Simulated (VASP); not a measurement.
# Si2 in VASP: single point with PBE

Aim: the single point of Si2 with PBE.

Program: VASP 6.6.1. These are calculated values, not measurements. Logs are shortened: lines on timing, memory, paths and dates and some standing lists are left out, and cuts for length are marked.

## 1. The cell of the first run

The cell holds a cluster in a box, 2 atoms: a = 9.000 Å, b = 9.350 Å, c = 11.950 Å, α = 90.00°, β = 90.00°, γ = 90.00°.

## 2. Single point, PBE, collinear spin, ferromagnetic start

INCAR reads:

```
PREC = Accurate
ENCUT = 400
EDIFF = 1E-6
ISMEAR = -1
SIGMA = 0.05
LREAL = F
LASPH = T
NELM = 200
ALGO = Normal
ISIF = 2
LWAVE = F
LCHARG = F
ISPIN = 2
MAGMOM = 1 1
LORBIT = 11
GGA = PE
NBANDS = 15
GGA_COMPAT = F
```

KPOINTS reads:

```
Automatic mesh
0
Gamma
  1 1 1
```

POSCAR reads:

```
Si
1.0
    9.0000000000      0.0000000000      0.0000000000
    0.0000000000      9.3500000000      0.0000000000
    0.0000000000      0.0000000000     11.9500000000
Si
2
Direct
    0.5000000000      0.5000000000      0.4058580000
    0.5000000000      0.5000000000      0.5941420000
```

Potentials or basis: VASP PAW PBE potentials, release 64 (Si).

Command:

```bash
$ cat potpaw_PBE.64/Si/POTCAR > POTCAR
$ mpirun -np 1 vasp_gam > vasp.out
```

OUTCAR:

```text
PREC = Accurate
   ENCUT = 400
   EDIFF = 1E-6
   ISMEAR = -1
   LREAL = F
   LASPH = T
   NELM = 200
   ISIF = 2
   ISPIN = 2
   LORBIT = 11
   GGA = PE

 ion  position               nearest neighbor table
   1  0.500  0.500  0.406-   2 2.25
   2  0.500  0.500  0.594-   1 2.25

  LATTYP: Found a simple orthorhombic cell.
 ALAT       =     9.0000000000
 B/A-ratio  =     1.0388888889
 C/A-ratio  =     1.3277777778

  Lattice vectors:

 A1 = (   9.0000000000,   0.0000000000,   0.0000000000)
 A2 = (   0.0000000000,   9.3500000000,   0.0000000000)
 A3 = (   0.0000000000,   0.0000000000,  11.9500000000)

Analysis of symmetry for initial positions (statically):
=====================================================================
 Subroutine PRICEL returns:
 Original cell was already a primitive cell.

 Routine SETGRP: Setting up the symmetry group for a
 simple orthorhombic supercell.

 Subroutine GETGRP returns: Found  8 space group operations
 (whereof  8 operations were pure point group operations)
 out of a pool of  8 trial point group operations.

The static configuration has the point symmetry D_2h.

Analysis of symmetry for dynamics (positions and initial velocities):
=====================================================================
 Subroutine PRICEL returns:
 Original cell was already a primitive cell.

 Routine SETGRP: Setting up the symmetry group for a
 simple orthorhombic supercell.

 Subroutine GETGRP returns: Found  8 space group operations
 (whereof  8 operations were pure point group operations)
 out of a pool of  8 trial point group operations.

The dynamic configuration has the point symmetry D_2h.

Analysis of structural, dynamic, and magnetic symmetry:
=====================================================================
 Subroutine PRICEL returns:
 Original cell was already a primitive cell.

 Routine SETGRP: Setting up the symmetry group for a
 simple orthorhombic supercell.

 Subroutine GETGRP returns: Found  8 space group operations
 (whereof  8 operations were pure point group operations)
 out of a pool of  8 trial point group operations.

The overall configuration has the point symmetry D_2h.

 Subroutine INISYM returns: Found  8 space group operations
 (whereof  8 operations are pure point group operations),
 and found     1 'primitive' translations

----------------------------------------------------------------------------------------

                                     Primitive cell

  volume of cell :    1005.5925

  direct lattice vectors                    reciprocal lattice vectors
     9.000000000  0.000000000  0.000000000     0.111111111  0.000000000  0.000000000
     0.000000000  9.350000000  0.000000000     0.000000000  0.106951872  0.000000000
     0.000000000  0.000000000 11.950000000     0.000000000  0.000000000  0.083682008

  length of vectors
     9.000000000  9.350000000 11.950000000     0.111111111  0.106951872  0.083682008

  position of ions in fractional coordinates (direct lattice)
     0.500000000  0.500000000  0.405858000
     0.500000000  0.500000000  0.594142000

  ion indices of the primitive-cell ions
   primitive index   ion index
                 1           1
                 2           2

----------------------------------------------------------------------------------------

 KPOINTS: Automatic mesh

Automatic generation of k-mesh.
 Grid dimensions read from file:
 generate k-points for:    1    1    1

 Generating k-lattice:

  Cartesian coordinates                     Fractional coordinates (reciprocal lattice)
     0.111111111  0.000000000  0.000000000     1.000000000  0.000000000  0.000000000
     0.000000000  0.106951872  0.000000000     0.000000000  1.000000000  0.000000000
     0.000000000  0.000000000  0.083682008     0.000000000  0.000000000  1.000000000

  Length of vectors
     0.111111111  0.106951872  0.083682008

  Shift w.r.t. Gamma in fractional coordinates (k-lattice)
     0.000000000  0.000000000  0.000000000

 Subroutine IBZKPT returns following result:
 ===========================================

 Found      1 irreducible k-points:

 Following reciprocal coordinates:
            Coordinates               Weight
  0.000000  0.000000  0.000000      1.000000
   k-points           NKPTS =      1   k-points in BZ     NKDIM =      1   number of bands    NBANDS=     15
   number of dos      NEDOS =    301   number of ions     NIONS =      2
   total plane-waves  NPLWV = 307200
   dimension x,y,z NGX =    60 NGY =   64 NGZ =   80
   dimension x,y,z NGXF=   120 NGYF=  128 NGZF=  160
   ions per type =               2
   NGX,Y,Z   is equivalent  to a cutoff of  11.08, 11.38, 11.13 a.u.
   NGXF,Y,Z  is equivalent  to a cutoff of  22.17, 22.76, 22.26 a.u.
 SYSTEM =  unknown system
   PREC   = accura    normal or accurate (medium, high low for compatibility)
   ISTART =      0    job   : 0-new  1-cont  2-samecut
   ICHARG =      2    charge: 1-file 2-atom 10-const
   ISPIN  =      2    spin polarized calculation?
   LNONCOLLINEAR =      F non collinear calculations
   LSORBIT =      F    spin-orbit coupling
   LASPH  =      T    aspherical Exc in radial PAW
   ENCUT  =  400.0 eV  29.40 Ry    5.42 a.u.  14.68 15.25 19.49*2*pi/ulx,y,z
   NELM   =    200;   NELMIN=  2; NELMDL= -5     # of ELM steps
   EDIFF  = 0.1E-05   stopping-criterion for ELM
   LREAL  =      F    real-space projection
   EDIFFG = 0.1E-04   stopping-criterion for IOM
   NSW    =      0    number of steps for IOM
   IBRION =     -1    ionic relax: 0-MD 1-quasi-New 2-CG
   NFREE  =      0    steps in history (QN), initial steepest desc. (CG)
   ISIF   =      2    stress and relaxation
   ISYM   =      2    0-nonsym 1-usesym 2-fastsym
   POTIM  = 0.5000    time-step for ionic-motion
   TEBEG  =    0.0;   TEEND  =   0.0 temperature during run
   PSTRESS=    0.0 pullay stress
   NELECT =       8.0000    total number of electrons
   NUPDOWN=      -1.0000    fix difference up-down
   EMIN   =  10.00;   EMAX   =-10.00  energy-range for DOS
   EFERMI =   0.00;   METHOD = LEGACY
   ISMEAR =    -1;   SIGMA  =   0.05  broadening in eV -4-tet -1-fermi 0-gaus
   EFERMI_NEDOS =   21; number of points for ismear=-14 and -15
   IALGO  =     38    algorithm
   IMIX   =      4    mixing-type and parameters
     AMIX     =   0.40;   BMIX     =  1.00
     AMIX_MAG =   1.60;   BMIX_MAG =  1.00
  volume/ion in A,a.u.               =     502.80      3393.04
  Fermi-wavevector in a.u.,A,eV,Ry     =   0.326812  0.617584  1.453182  0.106806
  Thomas-Fermi vector in A             =   1.218997
   LORBIT       =     11    0 simple, 1 ext, 2 COOP (PROOUT), +10 PAW based schemes
   GGA     = PE    functional components
   LHFCALC =     F    Hartree Fock is set to
   AEXX    =    0.0000 exact exchange contribution
   IVDW    =     0    specifies the selected vdW correction
   LEPSILON=     F    determine dielectric tensor
   LRPA    =     F    only Hartree local field effects (RPA)
 spin polarized calculation
  energy-cutoff  :      400.00
  volume of cell :     1005.59
 maximum number of plane-waves:      9149
 NGX is ok and might be reduce to    60
   NGX = 29   NGY = 31   NGZ = 39

 number of electron       7.9999999 magnetization       1.9998592

 Free energy of the ion-electron system (eV)
  ---------------------------------------------------
  ext. energy  EPLUGINS =         0.00000000
  ---------------------------------------------------
  free energy    TOTEN  =        -5.25244722 eV

  energy without entropy =       -5.23695543  energy(sigma->0) =       -5.24470133

 E-fermi :  -4.2726     XC(G=0):  -1.2935

 val. band max:       -4.4424178810   @ k =   0.0000   0.0000   0.0000
 cond. band min:      -4.0685836546   @ k =   0.0000   0.0000   0.0000
 fundamental gap:      0.3738342264
 Fermi energy:        -4.2726084576

 spin component 1

 k-point     1 :       0.0000    0.0000    0.0000
  band No.  band energies     occupation
      1     -12.7640      1.00000
      2      -8.8735      1.00000
      3      -5.3761      1.00000
      4      -5.3757      1.00000
      5      -4.7507      0.99993
      6      -2.5353      0.00000
      7      -2.5338      0.00000
      8      -0.4464      0.00000
      9       0.2796      0.00000
     10       0.5631      0.00000
     11       0.6518      0.00000
     12       1.2395      0.00000
     13       1.3030      0.00000
     14       1.3119      0.00000
     15       1.3650      0.00000
 Fermi energy:        -4.2726084576

 spin component 2

 k-point     1 :       0.0000    0.0000    0.0000
  band No.  band energies     occupation
      1     -11.7419      1.00000
      2      -8.1262      1.00000
      3      -4.4424      0.96759
      4      -4.0686      0.01662
      5      -4.0662      0.01587
      6      -1.5950      0.00000
      7      -1.5913      0.00000
      8      -0.1134      0.00000
      9       0.5460      0.00000
     10       0.7403      0.00000
     11       1.1743      0.00000
     12       1.5279      0.00000
     13       1.6188      0.00000
     14       1.6496      0.00000
     15       2.0499      0.00000

------------------------ aborting loop because EDIFF is reached ----------------------------------------

  FORCE on cell =-STRESS in cart. coord.  units (eV):
  Direction    XX          YY          ZZ          XY          YZ          ZX
  --------------------------------------------------------------------------------------
  -------------------------------------------------------------------------------------
  Total        0.0177247      0.0116740      0.7997704     -0.0000000      0.0000000      0.0000000
  in kB        0.0282402      0.0185999      1.2742478     -0.0000000      0.0000000      0.0000000
  external PRESSURE =       0.4403626 kB  Pullay stress =       0.0000000 kB

 VOLUME and BASIS-vectors are now :
 -----------------------------------------------------------------------------
  energy-cutoff  :      400.00
  volume of cell :     1005.59
      direct lattice vectors                 reciprocal lattice vectors
     9.000000000  0.000000000  0.000000000     0.111111111  0.000000000  0.000000000
     0.000000000  9.350000000  0.000000000     0.000000000  0.106951872  0.000000000
     0.000000000  0.000000000 11.950000000     0.000000000  0.000000000  0.083682008

 POSITION                                       TOTAL-FORCE (eV/Angst)
 -----------------------------------------------------------------------------------
      4.50000      4.67500      4.85000         0.000000      0.000000     -0.365743
      4.50000      4.67500      7.10000         0.000000      0.000000      0.365743
 -----------------------------------------------------------------------------------
    total drift:                                0.000000      0.000000     -0.000000

  FREE ENERGIE OF THE ION-ELECTRON SYSTEM (eV)
  ---------------------------------------------------
  free  energy   TOTEN  =        -5.2524472224 eV

  energy  without entropy=       -5.2369554314  energy(sigma->0) =       -5.24470133

 total charge

# of ion       s       p       d       tot
------------------------------------------
    1        0.912   0.675   0.000   1.587
    2        0.912   0.675   0.000   1.587
--------------------------------------------------
tot          1.825   1.349   0.000   3.174

 magnetization (x)

# of ion       s       p       d       tot
------------------------------------------
    1        0.007   0.263   0.000   0.270
    2        0.007   0.263   0.000   0.270
--------------------------------------------------
tot          0.014   0.526   0.000   0.540
```

Wall time 1.8 min (1 thread of Intel Xeon 6975P-C (Granite Rapids), shared host); peak memory 0.8 GiB.

Results:

- Free energy: -5.2524 eV
- Largest force: 0.366 eV/Å
- Gap between the frontier levels: 0.37 eV
- Net moment: 2.00 μB per cell
- Site moments: Si +0.27 μB
- Valence electrons inside the program's atomic spheres: Si 1.59

Forces in eV/Å, atoms in the order of the input:
```
Si   0.000  0.000 -0.366
Si   0.000  0.000  0.366
```
